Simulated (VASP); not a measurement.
# Na5Li3F8 in VASP: single point with PBEsol

Aim: the single point of Na5Li3F8 with PBEsol.

Everything below comes from runs of VASP 6.6.1. Logs are shortened: lines on timing, memory, paths and dates and some standing lists are left out, and cuts for length are marked.

## 1. The cell of the first run

The typed cell holds 64 atoms: a = 8.876 Å, b = 8.876 Å, c = 8.876 Å, α = 90.00°, β = 90.00°, γ = 90.00°.

## 2. Single point, PBEsol

Input file INCAR:

```
ALGO     = Normal         # electronic algorithm
EDIFF    = 1E-6           # SCF threshold, eV
ENCUT    = 520            # plane-wave cutoff, eV
GGA      = PS             # functional
ISIF     = 2              # what is computed and relaxed
ISMEAR   = -1             # smearing method
ISYM     = 0            
LASPH    = True           # aspherical terms in the spheres
LCHARG   = True           # write CHGCAR
LELF     = True           # ELF
LREAL    = Auto         
LVHAR    = True         
LWAVE    = False          # write WAVECAR
NBANDS   = 238            # bands
NELM     = 60             # most SCF steps
PREC     = Accurate       # precision mode
SIGMA    = 0.05           # smearing width, eV
```

Input file KPOINTS:

```
Automatic mesh
0
Gamma
  1 1 1
  0.25 0.25 0.25
```

Input file POSCAR:

```
Na5Li3F8
1.0
    8.8755424946      0.0000000000      0.0000000000
    0.0000000000      8.8755424946      0.0000000000
    0.0000000000      0.0000000000      8.8755424946
F Li Na
32 12 20
Direct
    0.2496190000      0.0139610000      0.0003090000
    0.2366190000      0.0010690000      0.5005200000
    0.2353890000      0.4880410000      0.0006050000
    0.2458610000      0.4770480000      0.5010850000
    0.7735210000      0.0047430000      0.9993070000
    0.7626420000      0.0152050000      0.4996690000
    0.7641420000      0.4964430000      0.0083400000
    0.7541760000      0.4864740000      0.5081060000
    0.0141390000      0.2494500000      0.0003110000
    0.0012240000      0.2364310000      0.5005210000
    0.0049160000      0.7733560000      0.9993010000
    0.0153840000      0.7624590000      0.4996650000
    0.4882050000      0.2352170000      0.0006070000
    0.4772430000      0.2456800000      0.5010850000
    0.4966160000      0.7639650000      0.0083510000
    0.4866540000      0.7539970000      0.5081040000
    0.0002420000      0.0000680000      0.2363060000
    0.9996090000      0.9994340000      0.7400910000
    0.9856440000      0.5026000000      0.2352040000
    0.9835370000      0.5018570000      0.7669990000
    0.5027760000      0.9854700000      0.2352070000
    0.5020310000      0.9833630000      0.7669990000
    0.5147920000      0.5146130000      0.2463740000
    0.5143940000      0.5142270000      0.7528220000
    0.2510240000      0.2508420000      0.2640600000
    0.2507040000      0.2505270000      0.7606810000
    0.2671390000      0.7486070000      0.2671940000
    0.2652370000      0.7478000000      0.7352820000
    0.7487880000      0.2669570000      0.2671860000
    0.7479770000      0.2650580000      0.7352890000
    0.7365420000      0.7363620000      0.2526020000
    0.7358410000      0.7356630000      0.7460950000
    0.9984490000      0.9982580000      0.0116180000
    0.0069360000      0.0067630000      0.5139380000
    0.9952180000      0.4793400000      0.0003310000
    0.4795240000      0.9950340000      0.0003270000
    0.2437820000      0.2436150000      0.9869950000
    0.2523710000      0.2521880000      0.4886960000
    0.2555410000      0.7711180000      0.4999520000
    0.7712820000      0.2553760000      0.4999550000
    0.7507370000      0.5018120000      0.2400800000
    0.7487030000      0.4999480000      0.7399740000
    0.5019970000      0.7505530000      0.2400910000
    0.5001310000      0.7485230000      0.7399570000
    0.0004220000      0.4994290000      0.4995860000
    0.4996190000      0.0002410000      0.4995860000
    0.5022660000      0.5020920000      0.9993140000
    0.5006800000      0.5005000000      0.4987780000
    0.2503750000      0.7509950000      0.9997320000
    0.7511780000      0.2502000000      0.9997350000
    0.7500810000      0.7499040000      0.9984760000
    0.7485250000      0.7483420000      0.4990640000
    0.2500110000      0.0010800000      0.2503920000
    0.2500350000      0.0000760000      0.7504160000
    0.2506090000      0.4997110000      0.2510100000
    0.2497830000      0.4991850000      0.7493300000
    0.7516470000      0.0009200000      0.2492360000
    0.7506560000      0.9998930000      0.7509300000
    0.0012620000      0.2498350000      0.2503910000
    0.0002550000      0.2498600000      0.7504180000
    0.0011060000      0.7514730000      0.2492300000
    0.0000760000      0.7504820000      0.7509270000
    0.4998910000      0.2504290000      0.2510110000
    0.4993610000      0.2496080000      0.7493340000
```

Potentials or basis: VASP PAW PBE potentials, release 64 (F, Li_sv, Na_pv).

On the command line:

```sh
cat potpaw_PBE.64/F/POTCAR potpaw_PBE.64/Li_sv/POTCAR potpaw_PBE.64/Na_pv/POTCAR > POTCAR
mpirun -np 1 vasp_std > vasp.out
```

OUTCAR:

```text
EDIFF = 1E-6
   ENCUT = 520
   GGA = PS
   ISIF = 2
   ISMEAR = -1
   ISYM = 0
   LASPH = True
   LREAL = Auto
   NELM = 60
   PREC = Accurate

 ion  position               nearest neighbor table
   1  0.250  0.014  0.000-  37 2.04  36 2.05  54 2.22  53 2.22  33 2.24  49 2.33
   2  0.237  0.001  0.501-  34 2.04  39 2.05  54 2.22  53 2.22  38 2.24  46 2.33
   3  0.235  0.488  0.001-  35 2.13  37 2.17  55 2.23  56 2.24  49 2.34
   4  0.246  0.477  0.501-  38 2.00  45 2.19  56 2.21  55 2.23  48 2.27
   5  0.774  0.005  0.999-  33 2.00  50 2.19  58 2.21  57 2.23  51 2.27
   6  0.763  0.015  0.500-  40 2.13  34 2.17  57 2.23  58 2.24  46 2.34
   7  0.764  0.496  0.008-  35 2.06  41 2.06  50 2.19  51 2.25  47 2.33
   8  0.754  0.486  0.508-  40 2.06  42 2.06  45 2.19  48 2.25  52 2.33
   9  0.014  0.249  0.000-  37 2.04  35 2.05  60 2.22  59 2.22  33 2.24  50 2.33
  10  0.001  0.236  0.501-  34 2.04  40 2.05  60 2.22  59 2.22  38 2.24  45 2.33
  11  0.005  0.773  0.999-  33 2.00  49 2.19  62 2.21  61 2.23  51 2.27
  12  0.015  0.762  0.500-  39 2.13  34 2.17  61 2.23  62 2.24  45 2.34
  13  0.488  0.235  0.001-  36 2.13  37 2.17  63 2.23  64 2.24  50 2.34
  14  0.477  0.246  0.501-  38 2.00  46 2.19  64 2.21  63 2.23  48 2.27
  15  0.497  0.764  0.008-  36 2.06  43 2.06  49 2.19  51 2.25  47 2.33
  16  0.487  0.754  0.508-  39 2.06  44 2.06  46 2.19  48 2.25  52 2.33
  17  0.000  0.000  0.236-  33 1.99  61 2.21  57 2.21  59 2.22  53 2.22
[... 33 lines left out ...]
  51  0.750  0.750  0.998-  32 2.25   7 2.25  15 2.25  31 2.26  11 2.27   5 2.27
  52  0.749  0.748  0.499-  31 2.19  32 2.20   8 2.33  16 2.33
  53  0.250  0.001  0.250-  25 2.22  17 2.22   1 2.22   2 2.22  27 2.25  21 2.25
  54  0.250  0.000  0.750-   2 2.22   1 2.22  18 2.22  26 2.22  22 2.25  28 2.25
  55  0.251  0.500  0.251-  25 2.21  27 2.22   3 2.23   4 2.23  23 2.35
  56  0.250  0.499  0.749-  26 2.21   4 2.21  28 2.21   3 2.24
  57  0.752  0.001  0.249-  17 2.21  21 2.22   5 2.23   6 2.23
  58  0.751  1.000  0.751-  18 2.21   5 2.21  22 2.22   6 2.24  32 2.35
  59  0.001  0.250  0.250-  25 2.22  17 2.22   9 2.22  10 2.22  29 2.25  19 2.25
  60  0.000  0.250  0.750-  10 2.22   9 2.22  18 2.22  26 2.22  20 2.25  30 2.25
  61  0.001  0.751  0.249-  17 2.21  19 2.22  11 2.23  12 2.23
  62  0.000  0.750  0.751-  18 2.21  11 2.21  20 2.22  12 2.24  32 2.35
  63  0.500  0.250  0.251-  25 2.21  29 2.22  13 2.23  14 2.23  23 2.35
  64  0.499  0.250  0.749-  26 2.21  14 2.21  30 2.21  13 2.24

IMPORTANT INFORMATION: All symmetrisations will be switched off!
NOSYMM: (Re-)initialisation of all symmetry stuff for point group C_1.

----------------------------------------------------------------------------------------

                                     Primitive cell

  volume of cell :     699.1731

  direct lattice vectors                    reciprocal lattice vectors
     8.875542495  0.000000000  0.000000000     0.112669169  0.000000000  0.000000000
     0.000000000  8.875542495  0.000000000     0.000000000  0.112669169  0.000000000
     0.000000000  0.000000000  8.875542495     0.000000000  0.000000000  0.112669169

  length of vectors
     8.875542495  8.875542495  8.875542495     0.112669169  0.112669169  0.112669169

  position of ions in fractional coordinates (direct lattice)
     0.249619000  0.013961000  0.000309000
     0.236619000  0.001069000  0.500520000
     0.235389000  0.488041000  0.000605000
     0.245861000  0.477048000  0.501085000
     0.773521000  0.004743000  0.999307000
     0.762642000  0.015205000  0.499669000
[... 56 lines left out ...]
     0.499891000  0.250429000  0.251011000
     0.499361000  0.249608000  0.749334000

  ion indices of the primitive-cell ions
   primitive index   ion index
                 1           1
                 2           2
                 3           3
                 4           4
                 5           5
                 6           6
[... 56 lines left out ...]
                63          63
                64          64

----------------------------------------------------------------------------------------

 KPOINTS: Automatic mesh

Automatic generation of k-mesh.
 Grid dimensions read from file:
 generate k-points for:    1    1    1

 Generating k-lattice:

  Cartesian coordinates                     Fractional coordinates (reciprocal lattice)
     0.112669169  0.000000000  0.000000000     1.000000000  0.000000000  0.000000000
     0.000000000  0.112669169  0.000000000     0.000000000  1.000000000  0.000000000
     0.000000000  0.000000000  0.112669169     0.000000000  0.000000000  1.000000000

  Length of vectors
     0.112669169  0.112669169  0.112669169

  Shift w.r.t. Gamma in fractional coordinates (k-lattice)
     0.250000000  0.250000000  0.250000000

 Subroutine IBZKPT returns following result:
 ===========================================

 Found      4 irreducible k-points:

 Following reciprocal coordinates:
            Coordinates               Weight
  0.250000  0.250000  0.250000      2.000000
 -0.250000  0.250000  0.250000      2.000000
 -0.250000 -0.250000  0.250000      2.000000
  0.250000 -0.250000  0.250000      2.000000
   k-points           NKPTS =      4   k-points in BZ     NKDIM =      4   number of bands    NBANDS=    238
   number of dos      NEDOS =    301   number of ions     NIONS =     64
   total plane-waves  NPLWV = 343000
   dimension x,y,z NGX =    70 NGY =   70 NGZ =   70
   dimension x,y,z NGXF=   140 NGYF=  140 NGZF=  140
   ions per type =              32  12  20
   NGX,Y,Z   is equivalent  to a cutoff of  13.11, 13.11, 13.11 a.u.
   NGXF,Y,Z  is equivalent  to a cutoff of  26.22, 26.22, 26.22 a.u.
 SYSTEM =  unknown system
   PREC   = accura    normal or accurate (medium, high low for compatibility)
   ISTART =      0    job   : 0-new  1-cont  2-samecut
   ICHARG =      2    charge: 1-file 2-atom 10-const
   ISPIN  =      1    spin polarized calculation?
   LNONCOLLINEAR =      F non collinear calculations
   LSORBIT =      F    spin-orbit coupling
   LASPH  =      T    aspherical Exc in radial PAW
   ENCUT  =  520.0 eV  38.22 Ry    6.18 a.u.  16.50 16.50 16.50*2*pi/ulx,y,z
   NELM   =     60;   NELMIN=  2; NELMDL= -5     # of ELM steps
   EDIFF  = 0.1E-05   stopping-criterion for ELM
   LREAL  =      T    real-space projection
   EDIFFG = 0.1E-04   stopping-criterion for IOM
   NSW    =      0    number of steps for IOM
   IBRION =     -1    ionic relax: 0-MD 1-quasi-New 2-CG
   NFREE  =      0    steps in history (QN), initial steepest desc. (CG)
   ISIF   =      2    stress and relaxation
   ISYM   =      0    0-nonsym 1-usesym 2-fastsym
   POTIM  = 0.5000    time-step for ionic-motion
   TEBEG  =    0.0;   TEEND  =   0.0 temperature during run
   PSTRESS=    0.0 pullay stress
   NELECT =     400.0000    total number of electrons
   NUPDOWN=      -1.0000    fix difference up-down
   EMIN   =  10.00;   EMAX   =-10.00  energy-range for DOS
   EFERMI =   0.00;   METHOD = LEGACY
   ISMEAR =    -1;   SIGMA  =   0.05  broadening in eV -4-tet -1-fermi 0-gaus
   EFERMI_NEDOS =   21; number of points for ismear=-14 and -15
   IALGO  =     38    algorithm
   IMIX   =      4    mixing-type and parameters
     AMIX     =   0.40;   BMIX     =  1.00
     AMIX_MAG =   1.60;   BMIX_MAG =  1.00
  volume/ion in A,a.u.               =      10.92        73.72
  Fermi-wavevector in a.u.,A,eV,Ry     =   1.359043  2.568219 25.129938  1.846998
  Thomas-Fermi vector in A             =   2.485825
   LORBIT       =      0    0 simple, 1 ext, 2 COOP (PROOUT), +10 PAW based schemes
   GGA     = PS    functional components
   LHFCALC =     F    Hartree Fock is set to
   AEXX    =    0.0000 exact exchange contribution
   IVDW    =     0    specifies the selected vdW correction
   LEPSILON=     F    determine dielectric tensor
   LRPA    =     F    only Hartree local field effects (RPA)
 non-spin polarized calculation
  energy-cutoff  :      520.00
  volume of cell :      699.17
 maximum number of plane-waves:     18865
 NGX is ok and might be reduce to    70
   NGX = 33   NGY = 33   NGZ = 33

 number of electron     400.0000017 magnetization

 Free energy of the ion-electron system (eV)
  ---------------------------------------------------
  ext. energy  EPLUGINS =         0.00000000
  ---------------------------------------------------
  free energy    TOTEN  =      -290.75900173 eV

  energy without entropy =     -290.75900173  energy(sigma->0) =     -290.75900173

 E-fermi :  -0.6304     XC(G=0):  -9.5522

 val. band max:       -1.9271798042   @ k =  -0.2500   0.2500   0.2500
 cond. band min:       5.3737318714   @ k =  -0.2500  -0.2500   0.2500
 fundamental gap:      7.3009116756
 Fermi energy:        -0.6303720400

 k-point     1 :       0.2500    0.2500    0.2500
  band No.  band energies     occupation
      1     -42.5848      2.00000
      2     -42.5845      2.00000
      3     -42.5842      2.00000
      4     -42.5841      2.00000
      5     -42.5058      2.00000
      6     -42.5052      2.00000
[... 849 lines left out ...]
    211       8.5880      0.00000
    212       8.7013      0.00000
 [bands above 212 left out]

------------------------ aborting loop because EDIFF is reached ----------------------------------------

  FORCE on cell =-STRESS in cart. coord.  units (eV):
  Direction    XX          YY          ZZ          XY          YZ          ZX
  --------------------------------------------------------------------------------------
  -------------------------------------------------------------------------------------
  Total       -1.2713622     -1.2673299      2.1173304      1.0475302      0.1264751      0.1258106
  in kB       -2.9133667     -2.9041265      4.8519296      2.4004487      0.2898216      0.2882991
  external PRESSURE =      -0.3218545 kB  Pullay stress =       0.0000000 kB

 VOLUME and BASIS-vectors are now :
 -----------------------------------------------------------------------------
  energy-cutoff  :      520.00
  volume of cell :      699.17
      direct lattice vectors                 reciprocal lattice vectors
     8.875542495  0.000000000  0.000000000     0.112669169  0.000000000  0.000000000
     0.000000000  8.875542495  0.000000000     0.000000000  0.112669169  0.000000000
     0.000000000  0.000000000  8.875542495     0.000000000  0.000000000  0.112669169

 POSITION                                       TOTAL-FORCE (eV/Angst)
 -----------------------------------------------------------------------------------
      2.21550      0.12391      0.00274        -0.002469      0.000476      0.003220
      2.10012      0.00949      4.44239        -0.005782      0.000287     -0.000859
      2.08921      4.33163      0.00537        -0.004573     -0.009395      0.000087
      2.18215      4.23406      4.44740         0.007927      0.002779     -0.002314
      6.86542      0.04210      8.86939        -0.003171     -0.006663      0.001600
      6.76886      0.13495      4.43483         0.009851      0.006903     -0.001424
[... 56 lines left out ...]
      4.43680      2.22269      2.22786         0.002016     -0.000135     -0.000105
      4.43210      2.21541      6.65075         0.000739     -0.000793     -0.000483
 -----------------------------------------------------------------------------------
    total drift:                                0.002100      0.004045     -0.011548

  FREE ENERGIE OF THE ION-ELECTRON SYSTEM (eV)
  ---------------------------------------------------
  free  energy   TOTEN  =      -290.7590017291 eV

  energy  without entropy=     -290.7590017291  energy(sigma->0) =     -290.75900173
```

It took 26 min on 1 thread of AMD EPYC 7R13 (Zen 3), shared host; peak memory 0.9 GiB.

Results:

```yaml
Free_energy: -290.7590 eV
Largest_force: 0.015 eV/Å
Band_gap_on_the_k_mesh: 7.30 eV
```

Forces on the atoms (eV/Å):
```
F   -0.002  0.000  0.003
F   -0.006  0.000 -0.001
F   -0.005 -0.009  0.000
F    0.008  0.003 -0.002
F   -0.003 -0.007  0.002
F    0.010  0.007 -0.001
F    0.006  0.009  0.001
F   -0.008 -0.007 -0.003
F    0.002 -0.002  0.004
F    0.000 -0.006 -0.001
F   -0.006 -0.004  0.001
F    0.006  0.009 -0.001
F   -0.008 -0.004  0.000
F    0.002  0.009 -0.003
F    0.008  0.006 -0.001
F   -0.009 -0.008 -0.002
F    0.003  0.002  0.008
F    0.001  0.001  0.008
F   -0.005 -0.005 -0.005
F   -0.004 -0.004  0.005
F   -0.004 -0.005 -0.005
F   -0.004 -0.004  0.005
F    0.007  0.006  0.005
F    0.006  0.005 -0.010
F    0.003  0.003 -0.008
F   -0.001  0.000 -0.006
F    0.003  0.006  0.004
F    0.007  0.002 -0.007
F    0.005  0.004  0.004
F    0.002  0.008 -0.007
F   -0.003 -0.004 -0.004
F   -0.005 -0.006  0.002
Li   0.008  0.008 -0.009
Li  -0.003 -0.003 -0.008
Li   0.004  0.006  0.000
Li   0.005  0.004 -0.001
Li   0.004  0.004  0.011
Li  -0.009 -0.009  0.007
Li  -0.004 -0.006  0.000
Li  -0.006 -0.004  0.001
Li   0.000 -0.002  0.005
Li  -0.002  0.000  0.004
Li  -0.002  0.000  0.005
Li   0.001 -0.001  0.004
Na   0.001  0.000  0.000
Na   0.000  0.001 -0.001
Na  -0.002 -0.002 -0.001
Na  -0.001 -0.001  0.000
Na   0.000  0.000 -0.001
Na   0.000  0.000 -0.001
Na   0.001  0.002 -0.001
Na   0.002  0.002  0.000
Na   0.003 -0.002  0.000
Na   0.001 -0.001  0.000
Na   0.000  0.002  0.000
Na  -0.001  0.001  0.000
Na  -0.002  0.000  0.000
Na   0.000  0.000  0.001
Na  -0.003  0.003  0.000
Na  -0.001  0.000  0.000
Na   0.000 -0.002  0.000
Na   0.000  0.000  0.001
Na   0.002  0.000  0.000
Na   0.001 -0.001  0.000
```

Caveat: the k points lie up to 0.71 Å⁻¹ apart; the cutoff is under 1.25 times the usual one of these potentials, so pressure, stress and relaxed cells hold a basis-set (Pulay) error; the PAW data sets were made with another functional, which shifts forces and pressure a little; a shifted mesh leaves out Γ, where band edges can lie.
